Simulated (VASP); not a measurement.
These are revTPSS meta-GGA, VASP's PBE PAW potentials (set 64) (plane waves; VASP 6.6.1) values and carry that method's errors.

Input for VASP

POSCAR:
```
TiAl
1.0
  2.8083140845   0.0000000000   0.0000000000
  0.0000000000   2.8083140845   0.0000000000
  0.0000000000   0.0000000000   4.0284606740
Ti Al
1 1
Direct
  0.0000000000   0.0000000000   0.0000000000
  0.5000000000   0.5000000000   0.5000000000
```

### KPOINTS
```
Automatic mesh
0
Gamma
12 12 8
0 0 0
```

**INCAR**
```
ALGO = Normal
EDIFF = 1E-6
EDIFFG = -0.01
ENCUT = 520
IBRION = 2
ISIF = 3
ISMEAR = 1
LASPH = .TRUE.
LCHARG = .FALSE.
LMAXMIX = 4
LMIXTAU = .TRUE.
LREAL = .FALSE.
LWAVE = .FALSE.
METAGGA = RTPSS
NELM = 100
NSW = 60
PREC = Accurate
SIGMA = 0.1
SYSTEM = TiAl
```

POTCAR, in this order: Ti_sv Al (PBE.64 set). Program: vasp_std.

Q: Predict the energy per atom (σ→0) and the band gap (on the k-mesh).

A: 
The energy per atom (σ→0) comes out as -6.802 eV/atom and the band gap (on the k-mesh) comes out as none (metal, semimetal or under 0.01 eV).

File OSZICAR:
```
...
DAV:   2    -0.136042245343E+02    0.70609E-03   -0.40962E-03  4097   0.911E-01    0.754E-02
DAV:   3    -0.136043034566E+02   -0.78922E-04   -0.99814E-04  4036   0.322E-01    0.176E-02
DAV:   4    -0.136043985610E+02   -0.95104E-04   -0.74507E-04  3593   0.149E-01    0.423E-02
DAV:   5    -0.136044013615E+02   -0.28005E-05   -0.23003E-05  3502   0.386E-02    0.442E-02
DAV:   6    -0.136043972466E+02    0.41149E-05   -0.21090E-06  2846   0.163E-02    0.358E-02
DAV:   7    -0.136044019034E+02   -0.46568E-05   -0.33341E-05  3538   0.836E-02    0.180E-02
DAV:   8    -0.136044009175E+02    0.98585E-06   -0.34418E-06  3213   0.221E-02
   9 F= -.13604401E+02 E0= -.13604647E+02  d E =-.510903E-05
```

The compound is TiAl in the L1_0 structure. This run relaxes it. Symmetry was kept, so distortions that lower it aren't found. The start is the result of an earlier pass. The electron count is odd and the run is not spin-polarised, which forces a metal.
